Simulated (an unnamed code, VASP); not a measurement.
# Cross-check of Pd (Pd strained to the junction's net) between VASP and the unnamed code

Wanted: the spread between two codes on one cell, functional and k mesh. The structure shown is the end of the unnamed-code relaxation below.

Program: the unnamed code. Level of theory: plane waves, with VASP 6.6.1 beside it; PBE. Results are calculated unless marked as measured.

## Step 1: The structure

It takes space group I4/mmm (No. 139, tetragonal). The conventional cell has a = 2.828 Å, b = 2.828 Å, c = 3.865 Å, α = 90.00°, β = 90.00°, γ = 90.00°. Nearest to Pd lie 12 Pd at 2.78 to 2.83 Å.

## Step 2: unnamed code: relaxation, PBE

The unnamed code runs on its default PAW (the set named soft_2) files.

This run makes the geometry at which the two programs are then compared.

File input.yaml:

```yaml
crystal:
  lattice:
    - [4.0, 0.0, 0.0]
    - [0.0, 4.0, 0.0]
    - [0.0, 0.0, 3.898]
  atoms:
    - { symbol: Pd, position: [0.0, 0.0, 0.0] }
    - { symbol: Pd, position: [0.5, 0.5, 0.0] }
    - { symbol: Pd, position: [0.5, 0.0, 0.5] }
    - { symbol: Pd, position: [0.0, 0.5, 0.5] }
kpoints:
  mp_grid: { grid: [8, 8, 8] }
scf:
  occupations: { method: fermi_dirac, width: 0.1 }
  max_iter: 150
hamiltonian:
  xc: pbe
relax:
  f_tol: 0.01
  max_steps: 40
  cell: { fix: [a, b, angles] }
```

On the command line:

```bash
dft run input.yaml --threads 8 --pin off --max-ram 40960MiB --backend cuda --events-out ev --progress --plain --runs-dir out
```

Numbers of over 12 decimals in the logs are rounded to 6 here.

The log of the run:

```text
Engine: dft, aarch64-unknown-linux-gnu
Pseudopotentials: kind: paw
Pseudopotential: Pd, paw, valence charge 18, recommended cutoff 420 eV (normal), Pd.paw
Functional definition: PBE
  parameter kappa = 0.804
  parameter beta = 0.066725
  exchange = pbe_x(kappa = kappa, mu = beta*pi^2/3)
  correlation = pbe_c(beta = beta)
[...]
Crystal: 4 atoms, lattice volume = 62.368 Å³
Basis set: ecut = 420 eV, 1229 PW (Γ), exchange–correlation on 54×54×54 points (8 copies of the dense FFT grid, shifted against one another)
Bands: 44, of which v1, the nominal top of the filled ones, is band 36 counted from 1 (35 counted from 0)
Symmetry: 64 space group operations
Space group: I4/mmm (ITA 139), of the structure as read, at distance tolerance 4.0e-5 Å
k-points: 75 of 512
Non-local potential: Pd, projectors of the file, l = 0: 2, l = 1: 2, l = 2: 2, l = 3: 1
PAW form: soft (Blöchl's): semilocal exchange-correlation on the pseudo side does not see the compensation charge
PAW one-centre angular grid: Pd, 590 points (default); XC on 64 Gauss nodes
Initial density: superposition of atomic densities (neutral atoms: chi_scale 0, normalization atom), corrected by the library's trained network
Initial wavefunctions: pseudopotential atomic-orbital guess
[...]
Functional: x = pbe(κ = 0.804, μ = 0.219515), c = pbe(β = 0.066725)
SCF iter   1: F=—  HF=-27891.531415 eV  |F-HF|=—  |Δ(HF+E_count)|=         —  Δρ=3.38e-3  dr2=4.85e-3  ethr=1.77e-3  ⟨swp⟩=5.5  Hψ=12244  notcnv=0
preconditioner: auto → Kerker (q_TF=auto, 2.794 Å⁻¹)  [metal: Δε(μ)=0.001 eV  Ē_g=8.872 eV  σ=0.100 eV  W_gap=0.00  n_scr=26 (ndim 8)  ℏωp=29.7 eV  f_vac=0.000  D(μ)=8.17/eV (n_scr^D=122)]
SCF iter   2: F=—  HF=-27891.531591 eV  |F-HF|=—  |Δ(HF+E_count)|=   1.77e-4  Δρ=1.62e-3  dr2=9.33e-4  ethr=6.74e-6  ⟨swp⟩=1.0  Hψ=3918  notcnv=0
[...]
SCF iter   6: F=-27891.532301 eV  HF=-27891.532301 eV  |F-HF|=7.57e-10  |Δ(HF+E_count)|=   3.60e-8  Δρ=3.00e-6  dr2=3.90e-9  ethr=1.35e-10  ⟨swp⟩=2.0  Hψ=10193  notcnv=0
SCF 1 converged in 6 iterations: F = -27891.532301 eV  dr2 = 3.90e-9
  greatest PAW one-centre occupation: 0.999 electrons in one spin orbital (limit 2), on the Pd atom at site 3 (counted from 0), in its partial waves of l = 0
relax step   1: F+E_penalty+E_count = -27891.53230108 eV  Δ(F+E_penalty+E_count) = +0.000e0 eV  max|allowed force component| = 9.274e-26 eV/Å  Δτ_max = 0.0000 Å  P = -2.379 GPa  Ω = 62.368 Å³  fix = [a, b, alpha, beta, gamma]  reactions: a -2.762, b -2.762 GPa  (6 SCF iters, dr2 threshold 1.00e-7 eV, accepted)
[...]
relax step   2: F+E_penalty+E_count = -27891.53509814 eV  Δ(F+E_penalty+E_count) = -2.797e-3 eV  max|allowed force component| = 1.923e-25 eV/Å  Δτ_max = 0.0000 Å  P = -0.671 GPa  Ω = 61.704 Å³  energy of the carried Pulay correction = +2.581e-4 eV  fix = [a, b, alpha, beta, gamma]  reactions: a -1.211, b -1.211 GPa  (6 SCF iters, dr2 threshold 4.00e-7 eV, accepted)
[...]
relax step   3: F+E_penalty+E_count = -27891.53521220 eV  Δ(F+E_penalty+E_count) = -1.141e-4 eV  max|allowed force component| = 1.149e-26 eV/Å  Δτ_max = 0.0000 Å  P = -1.027 GPa  Ω = 61.838 Å³  energy of the carried Pulay correction = +2.057e-4 eV  fix = [a, b, alpha, beta, gamma]  reactions: a -1.535, b -1.535 GPa  (6 SCF iters, dr2 threshold 4.00e-7 eV, accepted)
[...]
relax step   4: F+E_penalty+E_count = -27891.53498593 eV  Δ(F+E_penalty+E_count) = +2.263e-4 eV  max|allowed force component| = 4.437e-30 eV/Å  Δτ_max = 0.0000 Å  P = -1.021 GPa  Ω = 61.838 Å³  fix = [a, b, alpha, beta, gamma]  reactions: a -1.531, b -1.531 GPa  stress off target by 1.20e-3 GPa on what of the cell is left free  SCF on the basis re-selected at this cell (its energy is not comparable with the rows above)  (8 SCF iters)
basis re-selected at this cell: Δ(F+E_penalty+E_count) = +2.263e-4 eV, ΔP = +0.006 GPa vs the last step (what re-selecting the basis moved, of the pressure what is left beyond the Pulay correction that the steps carried, after the strain that the cell walked since its last selection, with what the two solves' SCF thresholds leave and, on support functions, any second-order correction that the steps lacked; it is no m [...]
SCF converged after 8 iterations
Free energy (F): -27891.534986 eV
Harris-Foulkes:  -27891.534986 eV  (|F-HF|=7.28e-12)
Internal energy: -27891.278545 eV  (E = F + TS)
E sigma→0 (E₀):  -27891.406765 eV
Entropy (-TS):   -0.256441 eV (-64.110 meV/atom)
Fermi energy:    18.636781 eV
--- Per-component energies (eV) ---
  E_band       = -621.278597
  E_kinetic    = 2051.936183
  E_local      = -7259.211241  (includes V_loc(G=0)·N_el)
  E_nonlocal   = 869.075311
  E_hartree    = 2939.660732
  E_xc         = -673.516894
  E_vxc        = -844.878972  (∫ρ·V_xc dr)
  E_paw        = -15000.874789  (= ΣΔE_a)
  E_vpaw       = -1317.522260  (= ΣTr[D̂ρ^β])
  E_aug_tail   = 0.000917  (compensation charges beyond the density's cutoff)
  E_ewald      = -10818.348763
  E_smearing   = -0.256441  (= −TS)
  E_closure    = 0.000000  (closes the sum)
  Σ components = -27891.534986   (vs F -27891.534986, Δ=0.00e0)
--- Forces (eV/Å), atoms counted from 1 ---
  atom   1  Pd     0.00000000    -0.00000000    -0.00000000
  atom   2  Pd     0.00000000     0.00000000     0.00000000
  atom   3  Pd     0.00000000     0.00000000     0.00000000
  atom   4  Pd     0.00000000    -0.00000000     0.00000000
  max |Σ_I F_I| component: 5.13e-30 eV/Å
--- Stress (GPa, compression-positive) ---
       -1.531168       0.000000       0.000000
        0.000000      -1.531168      -0.000000
       -0.000000      -0.000000      -0.001204
  P = ⅓ Tr σ = -1.0212 GPa (-10.212 kbar)
--- Band table (eV; the first three rows and the last of 75) ---
  k-point 0: bands = [... 32 lower, 18.7574, 18.8756, 18.8756, 18.9592, 18.9592, 21.7274, 21.7274, 22.3879, ... 4 higher]
  k-point 1: bands = [... 32 lower, 18.4894, 18.7020, 18.7020, 18.7578, 18.7578, 21.4916, 22.4622, 22.4622, ... 4 higher]
  k-point 2: bands = [... 32 lower, 18.2515, 18.2515, 18.3443, 18.7587, 18.7587, 19.7424, 23.9152, 23.9152, ... 4 higher]
  k-point 74: bands = [... 32 lower, 18.6420, 18.6420, 18.6420, 18.6420, 19.7042, 19.7042, 19.7042, 19.7042, ... 4 higher]
--- Relaxed structure (3 steps of the walk, 3 accepted, 1 SCFs on fresh bases) ---
  F+E_penalty+E_count = -27891.53498593 eV   max|allowed force component| = 4.437e-30 eV/Å   (the final SCF, on the basis selected at the relaxed cell)
  cell:  # Å, volume = 61.8383 Å³
    - [4.0, 0, 0]
    - [0, 4.0, 0.0]
    - [0, 0.0, 3.864892]
  atoms:
    - { symbol: Pd, position: [0, 0, 0] }
    - { symbol: Pd, position: [0.5, 0.5, 0] }
    - { symbol: Pd, position: [0.5, 0, 0.5] }
    - { symbol: Pd, position: [0, 0.5, 0.5] }
```

Run time: 2.2 s. Hardware: 1 × NVIDIA GB200 with 8 threads of Arm Neoverse V2, shared host; peak memory 1.1 GiB.

## Step 3: VASP: single point, PBE

The same cell, functional, mesh and smearing now go to VASP, with its own data sets.

Lines of VASP's logs that name or quote its potential files are left out.

File INCAR:

```
SYSTEM = Pd
PREC = Accurate
ENCUT = 500
EDIFF = 1E-06
NELM = 120
ISMEAR = -1
SIGMA = 0.1
LREAL = .FALSE.
ALGO = Normal
GGA = PE
NBANDS = 26
LASPH = .TRUE.
LORBIT = 11
LWAVE = .FALSE.
LCHARG = .FALSE.
ISIF = 2
GGA_COMPAT = .FALSE.
```

File POSCAR:

```
Pd
1.0
    4.0000000000      0.0000000000      0.0000000000
    0.0000000000      4.0000000000      0.0000000000
    0.0000000000      0.0000000000      3.8648919904
Pd
4
Direct
    0.0000000000      0.0000000000      0.0000000000
    0.5000000000      0.5000000000      0.0000000000
    0.5000000000      0.0000000000      0.5000000000
    0.0000000000      0.5000000000      0.5000000000
```

File KPOINTS:

```
Automatic mesh
0
Gamma
8 8 8
0 0 0
```

Potentials, in the order of the species: Pd (PBE family, release 64).

On the command line:

```bash
mpirun -np 1 vasp_std
```

The log of the run:

```text
[banner, memory and clock lines left out]
running    1 mpi-ranks, on    1 nodes
 distrk:  each k-point on    1 cores,    1 groups
 distr:  one band on    1 cores,    1 groups

 POSCAR found type information on POSCAR Pd
 POSCAR found :  1 types and       4 ions
 LDA part: xc-table for (Slater+PW92), standard interpolation
 POSCAR, INCAR and KPOINTS ok, starting setup
 FFT: planning ... GRIDC
 FFT: planning ... GRID_SOFT
 FFT: planning ... GRID
 WAVECAR not read
 entering main loop
       N       E                     dE             d eps       ncg     rms          rms(c)
DAV:   1     0.254216049511E+03    0.25422E+03   -0.20039E+04  3900   0.145E+03
DAV:   2    -0.152725392569E+02   -0.26949E+03   -0.25970E+03  4266   0.330E+02
DAV:   3    -0.220044052056E+02   -0.67319E+01   -0.65705E+01  4174   0.548E+01
DAV:   4    -0.220668933838E+02   -0.62488E-01   -0.62435E-01  4130   0.522E+00
DAV:   5    -0.220679021094E+02   -0.10087E-02   -0.10087E-02  4092   0.723E-01    0.136E+01
DAV:   6    -0.210503185864E+02    0.10176E+01   -0.33353E+00  4004   0.144E+01    0.665E+00
DAV:   7    -0.210186928999E+02    0.31626E-01   -0.24764E-02  4046   0.969E-01    0.348E+00
DAV:   8    -0.210075497847E+02    0.11143E-01   -0.31921E-03  3990   0.353E-01    0.108E-01
DAV:   9    -0.210075521467E+02   -0.23620E-05   -0.70501E-05  4198   0.534E-02    0.237E-02
DAV:  10    -0.210075701731E+02   -0.18026E-04   -0.98506E-06  4014   0.249E-02    0.519E-03
DAV:  11    -0.210075692825E+02    0.89058E-06   -0.26613E-07  2126   0.441E-03
   1 F= -.21007569E+02 E0= -.20879291E+02  d E =-.256556E+00
```

Parts of OUTCAR (step 3):

```text
ion  position               nearest neighbor table
   1  0.000  0.000  0.000-   3 2.78   4 2.78   3 2.78   4 2.78   4 2.78   4 2.78   3 2.78   3 2.78
                             2 2.83   2 2.83   2 2.83   2 2.83
   2  0.500  0.500  0.000-   3 2.78   4 2.78   3 2.78   4 2.78   3 2.78   3 2.78   4 2.78   4 2.78
                             1 2.83   1 2.83   1 2.83   1 2.83
   3  0.500  0.000  0.500-   1 2.78   2 2.78   1 2.78   2 2.78   2 2.78   2 2.78   1 2.78   1 2.78
                             4 2.83   4 2.83   4 2.83   4 2.83
   4  0.000  0.500  0.500-   1 2.78   2 2.78   1 2.78   2 2.78   1 2.78   1 2.78   2 2.78   2 2.78
                             3 2.83   3 2.83   3 2.83   3 2.83

  LATTYP: Found a simple tetragonal cell.
 ALAT       =     4.0000000000
 C/A-ratio  =     0.9662229976

 Subroutine GETGRP returns: Found 16 space group operations
 (whereof 16 operations were pure point group operations)

The static configuration has the point symmetry D_4h.

 Found     75 irreducible k-points:

   k-points           NKPTS =     75   k-points in BZ     NKDIM =     75   number of bands    NBANDS=     26

   dimension x,y,z NGX =    30 NGY =   30 NGZ =   28
   dimension x,y,z NGXF=    60 NGYF=   60 NGZF=   56

   ENCUT  =  500.0 eV  36.75 Ry    6.06 a.u.   7.29  7.29  7.05*2*pi/ulx,y,z

   NELECT =      40.0000    total number of electrons

 k-points in reciprocal lattice and weights: Automatic mesh
   0.00000000  0.00000000  0.00000000       0.002
   0.12500000  0.00000000  0.00000000       0.008
   0.25000000  0.00000000  0.00000000       0.008
   0.37500000  0.00000000  0.00000000       0.008
   0.50000000  0.00000000  0.00000000       0.004
   0.12500000  0.12500000  0.00000000       0.008
   0.25000000  0.12500000  0.00000000       0.016
   0.37500000  0.12500000  0.00000000       0.016
   0.50000000  0.12500000  0.00000000       0.008
[...]
0.50000000  0.37500000  0.50000000       0.008
   0.50000000  0.50000000  0.50000000       0.002

 average (electrostatic) potential at core
       1 -71.1452       2 -71.1452       3 -71.1452       4 -71.1452

 E-fermi :   9.0496

 k-point     1 :       0.0000    0.0000    0.0000
  band No.  band energies     occupation
    ...
     11       7.7159      2.00000
     12       8.0159      1.99994
     13       8.9511      1.45615
     14       8.9511      1.45615
     15       8.9545      1.44273
     16       9.1697      0.46264
     17       9.1697      0.46264
     18       9.2864      0.17127
     19       9.2864      0.17127
     20       9.3698      0.07819
    ...

 k-point     2 :       0.1250    0.0000    0.0000
  band No.  band energies     occupation
    ...
     14       8.7882      1.86354
     15       8.8102      1.83277
     16       8.8187      1.81925
     17       8.9092      1.60555
     18       9.0289      1.10343
     19       9.2009      0.36117
     20       9.2898      0.16607
     21       9.3669      0.08044
     22      11.3211      0.00000
     23      12.8138      0.00000
    ...

 k-point     3 :       0.2500    0.0000    0.0000
  band No.  band energies     occupation
    ...
     15       8.4360      1.99568
     16       8.4536      1.99486
     17       8.6569      1.96135
     18       8.7567      1.89852
     19       8.7912      1.85961
     20       9.2993      0.15210
     21       9.3583      0.08730
     22       9.6912      0.00326
     23      14.1715      0.00000
     24      14.7631      0.00000
    ...

  Total       -0.6772923     -0.6772923     -0.0889232      0.0000000     -0.0000000     -0.0000000
  in kB      -17.5480704    -17.5480704     -2.3039258      0.0000000     -0.0000000     -0.0000000
  external PRESSURE =     -12.4666889 kB  Pullay stress =       0.0000000 kB

  energy-cutoff  :      500.00
  volume of cell :       61.84
      direct lattice vectors                 reciprocal lattice vectors
     4.000000000  0.000000000  0.000000000     0.250000000  0.000000000  0.000000000
     0.000000000  4.000000000  0.000000000     0.000000000  0.250000000  0.000000000
     0.000000000  0.000000000  3.864891990     0.000000000  0.000000000  0.258739443

 POSITION                                       TOTAL-FORCE (eV/Angst)
 -----------------------------------------------------------------------------------
      0.00000      0.00000      0.00000        -0.000000      0.000000     -0.000000
      2.00000      2.00000      0.00000        -0.000000     -0.000000     -0.000000
      2.00000      0.00000      1.93245         0.000000     -0.000000     -0.000000
      0.00000      2.00000      1.93245         0.000000      0.000000      0.000000
 -----------------------------------------------------------------------------------
    total drift:                                0.000000      0.000000     -0.000000

  FREE ENERGIE OF THE ION-ELECTRON SYSTEM (eV)
  ---------------------------------------------------
  free  energy   TOTEN  =       -21.0075692825 eV

  energy  without entropy=      -20.7510137007  energy(sigma->0) =      -20.87929149

 total charge
# of ion       s       p       d       tot
------------------------------------------
    1        0.466   0.429   8.453   9.348
    2        0.466   0.429   8.453   9.348
    3        0.466   0.429   8.453   9.348
    4        0.466   0.429   8.453   9.348
--------------------------------------------------
tot          1.863   1.717  33.812  37.392

[... 3 further parts left out ...]
```

The run ends at a pressure of -1.25 GPa.

## Step 4: Comparison

Known differences besides the potentials themselves: the data sets hold 72 valence electrons in the unnamed code (on its default PAW (the set named soft_2) files) and 40 in VASP; the cutoff is 420 eV in the unnamed code and 500 eV in VASP; the unnamed code's pressure holds a Pulay correction, VASP's none. Total energies have different zeros and are not compared.

The two programs side by side:

| quantity | unnamed code | VASP | difference |
| --- | --- | --- | --- |
| pressure (GPa) | -1.02 | -1.25 | +0.23 |

## Step 5: Summary of results

```yaml
difference_in_pressure_single_point_pbe: 0.23 GPa
```

The difference in pressure is 0.23 GPa (single point, PBE), within the 1 GPa picked in this series as the mark of a large difference. The data sets hold unlike numbers of valence electrons (72 in the unnamed code and 40 in VASP), so part of the differences may come from the potentials. How closely two codes agree says nothing of how well the functional describes the real material.

[Lines on the potential files, build, host, timing and source positions are cut from VASP's logs without a mark.]

[Logs are printed without paths, hosts, clocks, repeated set-up lines and the standing remarks that a program may print on its own settings, such as how far it seeks lower states.]

[Hosts, paths, dates, database ids (printed as entryN), source tags and the programs' standing remarks are cut or masked in the printed files.]

[VASP runs that did not converge can be left out without a line of their own.]
